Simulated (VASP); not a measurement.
VASP input:

### KPOINTS
```
Automatic mesh
0
Gamma
9 9 5
0 0 0
```

### INCAR
```
SYSTEM = Sc
PREC = Accurate
ENCUT = 400
EDIFF = 1E-6
NELM = 100
ALGO = Normal
LREAL = .FALSE.
LASPH = .TRUE.
ISMEAR = 1
SIGMA = 0.1
GGA = PE
LMAXMIX = 4
LWAVE = .FALSE.
LCHARG = .FALSE.
ISIF = 2
NBANDS = 9
```

POSCAR:
```
Sc
1
    1.6881000000    -2.9238750000     0.0000000000
    1.6881000000     2.9238750000     0.0000000000
    0.0000000000     0.0000000000     5.3754000000
Sc
2
Direct
  0.3333330000   0.6666670000   0.2500000000
  0.6666670000   0.3333330000   0.7500000000
```

POTCAR, in this order: Sc_sv (PBE.64 set). Program: vasp_std.

Output of the run:

standard output:
```
 POSCAR found type information on POSCAR Sc
 POSCAR found :  1 types and       2 ions
 Reading from existing POTCAR
 Reading from existing POTCAR
 LDA part: xc-table for (Slater+PW92), standard interpolation

 -----------------------------------------------------------------------------
|                                                                             |
|     EEEEEEE  RRRRRR   RRRRRR   OOOOOOO  RRRRRR      ###     ###     ###     |
|     E        R     R  R     R  O     O  R     R     ###     ###     ###     |
|     E        R     R  R     R  O     O  R     R     ###     ###     ###     |
|     EEEEE    RRRRRR   RRRRRR   O     O  RRRRRR       #       #       #      |
|     E        R   R    R   R    O     O  R   R                               |
|     E        R    R   R    R   O     O  R    R      ###     ###     ###     |
|     EEEEEEE  R     R  R     R  OOOOOOO  R     R     ###     ###     ###     |
|                                                                             |
|     The number of bands is not sufficient to hold all electrons. I am       |
|     sorry, but this calculation does not make sense. If you want to         |
|     calculate only selected states, you need to set either EFERMI or        |
|     EREF. EREF specifies around which energy states are supposed to be      |
|     calculated.                                                             |
|     I found NBANDS = 9, NELECT = 22.                                        |
|                                                                             |
|       ---->  I REFUSE TO CONTINUE WITH THIS SICK JOB ... BYE!!! <----       |
|                                                                             |
 -----------------------------------------------------------------------------
```

**Question.** From input and log, find the fault in this run and mend it.

**Answer.** The cause: NBANDS is too small to hold all electrons. VASP stops with an error: The number of bands is not sufficient to hold all electrons. I am sorry, but this calculation does not make sense. If you want to calculate only selected states, you need to set either EFERMI or EREF. EREF specifies around which energy states are supposed to be calculated. I found NBANDS = 9, NELECT = 22. ----> I REFUSE TO CONTINUE WITH THIS SICK JOB ... BYE!!! <---- To mend it, remove NBANDS.

The mended run (PBE GGA, plane waves, VASP's PBE PAW potentials (set 64)) converges, and its OSZICAR ends with
```
   1 F= -.12451141E+02 E0= -.12450463E+02  d E =-.203451E-02
```

The compound is Sc in the hcp structure. The cell was not relaxed at this level.
